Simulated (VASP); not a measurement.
# Sr3Pb (Pm-3m) in VASP: notebook

The runs below take Sr3Pb through single point, with PBEsol.

All numbers are computed with VASP 6.6.1; they aren't measurements. Logs are shortened: lines on timing, memory, paths and dates and some standing lists are left out, and cuts for length are marked.

## (1) The cell of the first run

It takes space group Pm-3m (No. 221, cubic). Conventional cell: a = 5.351 Å, b = 5.351 Å, c = 5.351 Å, α = 90.00°, β = 90.00°, γ = 90.00°. Sr (site symmetry 4/mmm) has 8 Sr at 3.78 Å and 4 Pb at 3.78 Å within 5.0 Å. Within 5.0 Å of Pb (site symmetry m-3m) lie 12 Sr at 3.78 Å.

## (2) Single point, PBEsol (38.31 Å³/atom)

Contents of INCAR:

```
ALGO = Normal ; EDIFF = 1E-6
ENCUT = 500 ; GGA = PS
GGA_COMPAT = F ; ISIF = 2
ISMEAR = 0 ; LASPH = T
LCHARG = T ; LELF = T
LREAL = F ; LVHAR = T
LWAVE = F ; NBANDS = 30
NELM = 120 ; PREC = Accurate
SIGMA = 0.05
```

Contents of KPOINTS:

```
k-points
0
Gamma
  6 6 6
```

Contents of POSCAR:

```
Sr3Pb
1.0
    5.3513294509      0.0000000000      0.0000000000
    0.0000000000      5.3513294509      0.0000000000
    0.0000000000      0.0000000000      5.3513294509
Sr Pb
3 1
Direct
    0.0000000000      0.5000000000      0.5000000000
    0.5000000000      0.5000000000      0.0000000000
    0.5000000000      0.0000000000      0.5000000000
    0.0000000000      0.0000000000      0.0000000000
```

Potentials or basis: VASP PAW PBE potentials, release 64 (Sr_sv, Pb_d).

The run is started by

```sh
cat potpaw_PBE.64/Sr_sv/POTCAR potpaw_PBE.64/Pb_d/POTCAR > POTCAR
mpirun -np 1 vasp_std > vasp.out
```

OUTCAR:

```text
EDIFF = 1E-6
   ENCUT = 500
   GGA = PS
   ISIF = 2
   ISMEAR = 0
   LASPH = T
   LREAL = F
   NELM = 120
   PREC = Accurate

 ion  position               nearest neighbor table
   1  0.000  0.500  0.500-   2 3.78   3 3.78   4 3.78   2 3.78   4 3.78   3 3.78   4 3.78   4 3.78
                             2 3.78   3 3.78   2 3.78   3 3.78
   2  0.500  0.500  0.000-   1 3.78   3 3.78   4 3.78   1 3.78   3 3.78   3 3.78   4 3.78   3 3.78
                             1 3.78   4 3.78   1 3.78   4 3.78
   3  0.500  0.000  0.500-   1 3.78   2 3.78   4 3.78   2 3.78   4 3.78   1 3.78   2 3.78   2 3.78
                             1 3.78   4 3.78   4 3.78   1 3.78
   4  0.000  0.000  0.000-   1 3.78   2 3.78   3 3.78   1 3.78   3 3.78   1 3.78   2 3.78   1 3.78
                             2 3.78   3 3.78   3 3.78   2 3.78

  LATTYP: Found a simple cubic cell.
 ALAT       =     5.3513294509

  Lattice vectors:

 A1 = (   5.3513294509,   0.0000000000,   0.0000000000)
 A2 = (   0.0000000000,   5.3513294509,   0.0000000000)
 A3 = (   0.0000000000,   0.0000000000,   5.3513294509)

Analysis of symmetry for initial positions (statically):
=====================================================================
 Subroutine PRICEL returns:
 Original cell was already a primitive cell.

 Routine SETGRP: Setting up the symmetry group for a
 simple cubic supercell.

 Subroutine GETGRP returns: Found 48 space group operations
 (whereof 48 operations were pure point group operations)
 out of a pool of 48 trial point group operations.

The static configuration has the point symmetry O_h .

Analysis of symmetry for dynamics (positions and initial velocities):
=====================================================================
 Subroutine PRICEL returns:
 Original cell was already a primitive cell.

 Routine SETGRP: Setting up the symmetry group for a
 simple cubic supercell.

 Subroutine GETGRP returns: Found 48 space group operations
 (whereof 48 operations were pure point group operations)
 out of a pool of 48 trial point group operations.

The dynamic configuration has the point symmetry O_h .

 Subroutine INISYM returns: Found 48 space group operations
 (whereof 48 operations are pure point group operations),
 and found     1 'primitive' translations

----------------------------------------------------------------------------------------

                                     Primitive cell
[... 89 lines left out ...]
   NELM   =    120;   NELMIN=  2; NELMDL= -5     # of ELM steps
   EDIFF  = 0.1E-05   stopping-criterion for ELM
   LREAL  =      F    real-space projection
   EDIFFG = 0.1E-04   stopping-criterion for IOM
   NSW    =      0    number of steps for IOM
   IBRION =     -1    ionic relax: 0-MD 1-quasi-New 2-CG
   NFREE  =      0    steps in history (QN), initial steepest desc. (CG)
   ISIF   =      2    stress and relaxation
   ISYM   =      2    0-nonsym 1-usesym 2-fastsym
   POTIM  = 0.5000    time-step for ionic-motion
   TEBEG  =    0.0;   TEEND  =   0.0 temperature during run
   PSTRESS=    0.0 pullay stress
   NELECT =      44.0000    total number of electrons
   NUPDOWN=      -1.0000    fix difference up-down
   EMIN   =  10.00;   EMAX   =-10.00  energy-range for DOS
   EFERMI =   0.00;   METHOD = LEGACY
   ISMEAR =     0;   SIGMA  =   0.05  broadening in eV -4-tet -1-fermi 0-gaus
   EFERMI_NEDOS =   21; number of points for ismear=-14 and -15
   IALGO  =     38    algorithm
   IMIX   =      4    mixing-type and parameters
     AMIX     =   0.40;   BMIX     =  1.00
     AMIX_MAG =   1.60;   BMIX_MAG =  1.00
  volume/ion in A,a.u.               =      38.31       258.54
  Fermi-wavevector in a.u.,A,eV,Ry     =   1.080017  2.040937 15.870343  1.166437
  Thomas-Fermi vector in A             =   2.215997
   LORBIT       =      0    0 simple, 1 ext, 2 COOP (PROOUT), +10 PAW based schemes
   GGA     = PS    functional components
   LHFCALC =     F    Hartree Fock is set to
   AEXX    =    0.0000 exact exchange contribution
   IVDW    =     0    specifies the selected vdW correction
   LEPSILON=     F    determine dielectric tensor
   LRPA    =     F    only Hartree local field effects (RPA)
 non-spin polarized calculation
 Gauss-broadening in eV      SIGMA  =   0.05
  energy-cutoff  :      500.00
  volume of cell :      153.24
 maximum number of plane-waves:      3912
 NGX is ok and might be reduce to    40
   NGX = 19   NGY = 19   NGZ = 19

 number of electron      44.0000009 magnetization

 Free energy of the ion-electron system (eV)
  ---------------------------------------------------
  ext. energy  EPLUGINS =         0.00000000
  ---------------------------------------------------
  free energy    TOTEN  =       -10.87673073 eV

  energy without entropy =      -10.87311467  energy(sigma->0) =      -10.87492270

 E-fermi :   3.1339     XC(G=0):  -8.7611

 val. band max:        3.1308020767   @ k =   0.5000   0.3333   0.3333
 cond. band min:       3.2320728707   @ k =   0.0000   0.0000   0.0000
 fundamental gap:      0.1012707940
 Fermi energy:         3.1339060400

 k-point     1 :       0.0000    0.0000    0.0000
  band No.  band energies     occupation
      1     -32.8115      2.00000
      2     -32.7420      2.00000
      3     -32.7420      2.00000
      4     -15.0467      2.00000
      5     -15.0467      2.00000
      6     -15.0467      2.00000
[... 649 lines left out ...]
     29       5.8988      0.00000
     30       6.6879      0.00000

------------------------ aborting loop because EDIFF is reached ----------------------------------------

  FORCE on cell =-STRESS in cart. coord.  units (eV):
  Direction    XX          YY          ZZ          XY          YZ          ZX
  --------------------------------------------------------------------------------------
  -------------------------------------------------------------------------------------
  Total       -0.2720634     -0.2720634     -0.2720634      0.0000000      0.0000000      0.0000000
  in kB       -2.8444323     -2.8444323     -2.8444323      0.0000000      0.0000000      0.0000000
  external PRESSURE =      -2.8444323 kB  Pullay stress =       0.0000000 kB

 VOLUME and BASIS-vectors are now :
 -----------------------------------------------------------------------------
  energy-cutoff  :      500.00
  volume of cell :      153.24
      direct lattice vectors                 reciprocal lattice vectors
     5.351329451  0.000000000  0.000000000     0.186869452  0.000000000  0.000000000
     0.000000000  5.351329451  0.000000000     0.000000000  0.186869452  0.000000000
     0.000000000  0.000000000  5.351329451     0.000000000  0.000000000  0.186869452

 POSITION                                       TOTAL-FORCE (eV/Angst)
 -----------------------------------------------------------------------------------
      0.00000      2.67566      2.67566         0.000000      0.000000      0.000000
      2.67566      2.67566      0.00000         0.000000      0.000000      0.000000
      2.67566      0.00000      2.67566         0.000000      0.000000      0.000000
      0.00000      0.00000      0.00000         0.000000      0.000000      0.000000
 -----------------------------------------------------------------------------------
    total drift:                               -0.000000     -0.000000     -0.000000

  FREE ENERGIE OF THE ION-ELECTRON SYSTEM (eV)
  ---------------------------------------------------
  free  energy   TOTEN  =       -10.8767307268 eV

  energy  without entropy=      -10.8731146737  energy(sigma->0) =      -10.87492270
```

OSZICAR:

```text
N       E                     dE             d eps       ncg     rms          rms(c)
DAV:   1     0.387755506249E+03    0.38776E+03   -0.20122E+04  1200   0.134E+03
DAV:   2     0.242367544367E+02   -0.36352E+03   -0.35201E+03  1278   0.360E+02
DAV:   3    -0.856029261369E+01   -0.32797E+02   -0.32344E+02  1844   0.103E+02
DAV:   4    -0.109143255791E+02   -0.23540E+01   -0.23419E+01  1704   0.248E+01
DAV:   5    -0.110652661705E+02   -0.15094E+00   -0.15086E+00  2058   0.504E+00    0.265E+01
DAV:   6    -0.109228108094E+02    0.14246E+00   -0.20310E-01  1490   0.265E+00    0.156E+01
DAV:   7    -0.108755843791E+02    0.47226E-01   -0.28670E-01  1834   0.350E+00    0.594E-01
DAV:   8    -0.108764416386E+02   -0.85726E-03   -0.20964E-02  1710   0.621E-01    0.290E-01
DAV:   9    -0.108767343682E+02   -0.29273E-03   -0.14237E-03  1770   0.263E-01    0.584E-02
DAV:  10    -0.108767258415E+02    0.85266E-05   -0.91974E-05  1836   0.484E-02    0.252E-02
DAV:  11    -0.108767311864E+02   -0.53449E-05   -0.12509E-05  1890   0.223E-02    0.612E-03
DAV:  12    -0.108767307268E+02    0.45960E-06   -0.76261E-07   980   0.491E-03
   1 F= -.10876731E+02 E0= -.10874923E+02  d E =-.361605E-02
```

stdout:

```text
POSCAR found type information on POSCAR SrPb
 POSCAR found :  2 types and       4 ions
 scaLAPACK will be used
 -----------------------------------------------------------------------------
|                                                                             |
|                                                                             |
|     You enforced a specific xc type in the INCAR file but a different       |
|     I HOPE YOU KNOW WHAT YOU ARE DOING!                                     |
|                                                                             |
 -----------------------------------------------------------------------------

 LDA part: xc-table for (Slater+PW92), standard interpolation
 POSCAR, INCAR and KPOINTS ok, starting setup
 FFT: planning ... GRIDC
 FFT: planning ... GRID_SOFT
 FFT: planning ... GRID
 WAVECAR not read
 entering main loop
```

Wall time 2.2 min (1 thread of Intel Xeon (Emerald Rapids), shared host); peak memory 0.28 GiB.

What came out:

```
Free energy            : -10.8767 eV
Pressure               : -0.3 GPa
Band gap on the k mesh : zero (bands 22 and 23 overlap by 0.61 eV)
```

Levels at points of the mesh, in eV from the Fermi level:
| k point | band 20 | band 21 | band 22 | band 23 | band 24 | band 25 |
| --- | --- | --- | --- | --- | --- | --- |
| (0.00, 0.00, 0.00) | 0.10 | 0.10 | 0.10 | 0.13 | 0.13 | 0.83 |
| (0.50, 0.00, 0.00) | -0.55 | -0.55 | -0.45 | 0.92 | 1.24 | 1.29 |
| (0.50, 0.50, 0.00) | -2.03 | -0.75 | -0.51 | 1.29 | 1.34 | 1.34 |
| (0.50, 0.50, 0.50) | -0.91 | -0.91 | -0.51 | -0.51 | -0.51 | 1.12 |

Caveat: the PAW data sets were made with another functional, which shifts forces and pressure a little; spin-orbit coupling is left out, which moves the levels of the heavy elements.

## (3) Single point, PBEsol

This run uses another cell than the first one, of 38.46 Å³/atom.

Contents of INCAR:

```
SYSTEM = Sr3Pb
PREC = Accurate ; ENCUT = 500
EDIFF = 1E-6 ; ISMEAR = 0
SIGMA = 0.05 ; LREAL = .FALSE.
LASPH = .TRUE. ; NELM = 120
ALGO = Normal ; ISIF = 2
LWAVE = .FALSE. ; LCHARG = .FALSE.
GGA = PS ; NBANDS = 30
GGA_COMPAT = .FALSE.
```

Contents of KPOINTS:

```
Automatic mesh
0
G
  6 6 6
  0 0 0
```

Contents of POSCAR:

```
Sr3Pb
1.0
    5.3584836432      0.0000000000      0.0000000000
    0.0000000000      5.3584836432      0.0000000000
    0.0000000000      0.0000000000      5.3584836432
Sr Pb
3 1
Direct
    0.0000000000      0.5000000000      0.5000000000
    0.5000000000      0.5000000000      0.0000000000
    0.5000000000      0.0000000000      0.5000000000
    0.0000000000      0.0000000000      0.0000000000
```

Potentials or basis: VASP PAW PBE potentials, release 64 (Sr_sv, Pb_d).

The run is started by

```sh
cat potpaw_PBE.64/Sr_sv/POTCAR potpaw_PBE.64/Pb_d/POTCAR > POTCAR
mpirun -np 1 vasp_std > vasp.out
```

OUTCAR:

```text
SYSTEM = Sr3Pb
   PREC = Accurate
   ENCUT = 500
   EDIFF = 1E-6
   ISMEAR = 0
   LREAL = .FALSE.
   LASPH = .TRUE.
   NELM = 120
   ISIF = 2
   GGA = PS

 ion  position               nearest neighbor table
   1  0.000  0.500  0.500-   2 3.79   3 3.79   4 3.79   2 3.79   4 3.79   3 3.79   4 3.79   4 3.79
                             2 3.79   3 3.79   2 3.79   3 3.79
   2  0.500  0.500  0.000-   1 3.79   3 3.79   4 3.79   1 3.79   3 3.79   3 3.79   4 3.79   3 3.79
                             1 3.79   4 3.79   1 3.79   4 3.79
   3  0.500  0.000  0.500-   1 3.79   2 3.79   4 3.79   2 3.79   4 3.79   1 3.79   2 3.79   2 3.79
                             1 3.79   4 3.79   4 3.79   1 3.79
   4  0.000  0.000  0.000-   1 3.79   2 3.79   3 3.79   1 3.79   3 3.79   1 3.79   2 3.79   1 3.79
                             2 3.79   3 3.79   3 3.79   2 3.79

  LATTYP: Found a simple cubic cell.
 ALAT       =     5.3584836432

  Lattice vectors:

 A1 = (   5.3584836432,   0.0000000000,   0.0000000000)
 A2 = (   0.0000000000,   5.3584836432,   0.0000000000)
 A3 = (   0.0000000000,   0.0000000000,   5.3584836432)

Analysis of symmetry for initial positions (statically):
=====================================================================
 Subroutine PRICEL returns:
 Original cell was already a primitive cell.
[... 174 lines left out ...]
 fundamental gap:      0.1014984876
 Fermi energy:         3.1103009267

 k-point     1 :       0.0000    0.0000    0.0000
  band No.  band energies     occupation
      1     -32.8398      2.00000
      2     -32.7714      2.00000
      3     -32.7714      2.00000
      4     -15.0717      2.00000
      5     -15.0717      2.00000
      6     -15.0717      2.00000
[... 649 lines left out ...]
     29       5.8655      0.00000
     30       6.6592      0.00000

------------------------ aborting loop because EDIFF is reached ----------------------------------------

  FORCE on cell =-STRESS in cart. coord.  units (eV):
  Direction    XX          YY          ZZ          XY          YZ          ZX
  --------------------------------------------------------------------------------------
  -------------------------------------------------------------------------------------
  Total       -0.3525587     -0.3525587     -0.3525587      0.0000000     -0.0000000      0.0000000
  in kB       -3.6712693     -3.6712693     -3.6712693      0.0000000     -0.0000000      0.0000000
  external PRESSURE =      -3.6712693 kB  Pullay stress =       0.0000000 kB

 VOLUME and BASIS-vectors are now :
 -----------------------------------------------------------------------------
  energy-cutoff  :      500.00
  volume of cell :      153.86
      direct lattice vectors                 reciprocal lattice vectors
     5.358483643  0.000000000  0.000000000     0.186619959  0.000000000  0.000000000
     0.000000000  5.358483643  0.000000000     0.000000000  0.186619959  0.000000000
     0.000000000  0.000000000  5.358483643     0.000000000  0.000000000  0.186619959

 POSITION                                       TOTAL-FORCE (eV/Angst)
 -----------------------------------------------------------------------------------
      0.00000      2.67924      2.67924         0.000000      0.000000      0.000000
      2.67924      2.67924      0.00000         0.000000      0.000000      0.000000
      2.67924      0.00000      2.67924         0.000000      0.000000      0.000000
      0.00000      0.00000      0.00000         0.000000      0.000000      0.000000
 -----------------------------------------------------------------------------------
    total drift:                               -0.000000     -0.000000     -0.000000

  FREE ENERGIE OF THE ION-ELECTRON SYSTEM (eV)
  ---------------------------------------------------
  free  energy   TOTEN  =       -10.8755862269 eV

  energy  without entropy=      -10.8719671414  energy(sigma->0) =      -10.87377668
```

OSZICAR:

```text
N       E                     dE             d eps       ncg     rms          rms(c)
DAV:   1     0.387145559872E+03    0.38715E+03   -0.20122E+04  1200   0.134E+03
DAV:   2     0.249346443209E+02   -0.36221E+03   -0.35026E+03  1260   0.359E+02
DAV:   3    -0.833355681229E+01   -0.33268E+02   -0.32566E+02  1818   0.105E+02
DAV:   4    -0.108894223403E+02   -0.25559E+01   -0.25365E+01  1704   0.250E+01
DAV:   5    -0.110636630391E+02   -0.17424E+00   -0.17413E+00  2064   0.532E+00    0.264E+01
DAV:   6    -0.109214259762E+02    0.14224E+00   -0.20536E-01  1514   0.265E+00    0.155E+01
DAV:   7    -0.108741796234E+02    0.47246E-01   -0.28078E-01  1800   0.346E+00    0.617E-01
DAV:   8    -0.108753243159E+02   -0.11447E-02   -0.22813E-02  1780   0.623E-01    0.281E-01
DAV:   9    -0.108755747954E+02   -0.25048E-03   -0.13781E-03  1756   0.266E-01    0.664E-02
DAV:  10    -0.108755839964E+02   -0.92010E-05   -0.78250E-05  1834   0.489E-02    0.173E-02
DAV:  11    -0.108755866134E+02   -0.26170E-05   -0.11200E-05  1876   0.225E-02    0.524E-03
DAV:  12    -0.108755862269E+02    0.38649E-06   -0.62735E-07   964   0.421E-03
   1 F= -.10875586E+02 E0= -.10873777E+02  d E =-.361909E-02
```

stdout:

```text
POSCAR found type information on POSCAR SrPb
 POSCAR found :  2 types and       4 ions
 scaLAPACK will be used
 -----------------------------------------------------------------------------
|                                                                             |
|                                                                             |
|     You enforced a specific xc type in the INCAR file but a different       |
|     I HOPE YOU KNOW WHAT YOU ARE DOING!                                     |
|                                                                             |
 -----------------------------------------------------------------------------

 LDA part: xc-table for (Slater+PW92), standard interpolation
 POSCAR, INCAR and KPOINTS ok, starting setup
 FFT: planning ... GRIDC
 FFT: planning ... GRID_SOFT
 FFT: planning ... GRID
 WAVECAR not read
 entering main loop
```

Run time: 2.2 min. Hardware: 1 thread of Intel Xeon (Emerald Rapids), shared host; peak memory 0.28 GiB.

Results:

- Free energy: -10.8756 eV
- Pressure: -0.4 GPa
- Band gap on the k mesh: zero (bands 22 and 23 overlap by 0.61 eV)

Caveat: the PAW data sets were made with another functional, which shifts forces and pressure a little; spin-orbit coupling is left out, which moves the levels of the heavy elements.

The gap in the log of VASP goes by the Fermi energy; the results here count the filled bands.